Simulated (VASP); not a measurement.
Consider the following.

```yaml
crystal:
  lattice:
    - [1.65851, -2.87262, 0.00000]
    - [1.65851, 2.87262, 0.00000]
    - [0.00000, 0.00000, 5.16218]
  atoms:
    - { symbol: Sc, position: [0.33333, 0.66667, 0.25000] }
    - { symbol: Sc, position: [0.66667, 0.33333, 0.75000] }
```

Method: PBE GGA, VASP's PBE PAW potentials (set 64) (plane waves; VASP). Settings: 480 eV cut-off, 18×18×8 Γ-centred mesh, first-order Methfessel-Paxton smearing of 0.10 eV, potentials Sc_sv.

Each row applies one change to this cell, which was relaxed at other settings and keeps the small stress of the first row; at a fixed cut-off the stress holds a Pulay part, so it need not integrate to ΔE exactly. Stress is in GPa, positive when the cell is compressed.

```
change                      ΔE (meV/atom)    σxx    σyy    σzz  largest shear component, with its sign (GPa)  largest force (eV/Å)
--------------------------  -------------  -----  -----  -----  --------------------------------------------  --------------------
none                                  0.0   0.10   0.10  -0.03                                          0.00                 0.000
isotropic strain of +0.5 %            0.6  -0.72  -0.72  -0.78                                          0.00                 0.000
isotropic strain of -0.5 %            1.2   0.96   0.96   0.77                                          0.00                 0.000
isotropic strain of +1.0 %            3.1  -1.49  -1.49  -1.50                                          0.00                 0.000
isotropic strain of -1.0 %            4.4   1.87   1.87   1.61                                          0.00                 0.000
isotropic strain of +1.5 %            7.3  -2.21  -2.21  -2.18                                          0.00                 0.000
isotropic strain of -1.5 %            9.6   2.84   2.84   2.51                                          0.00                 0.000
isotropic strain of +2.0 %           13.2  -2.90  -2.90  -2.83                                          0.00                 0.000
isotropic strain of -2.0 %           17.0   3.86   3.86   3.45                                          0.00                 0.000
isotropic strain of +2.5 %           20.7  -3.54  -3.54  -3.44                                          0.00                 0.000
isotropic strain of -2.5 %           26.4   4.93   4.93   4.44                                          0.00                 0.000
isotropic strain of +3.0 %           29.8  -4.14  -4.14  -4.03                                          0.00                 0.000
isotropic strain of -3.0 %           38.2   6.06   6.06   5.49                                          0.00                 0.000
```

Failed runs are left out, and for metals the shear rows, which the mesh's noise covers.

The compound is Sc in the hcp structure.
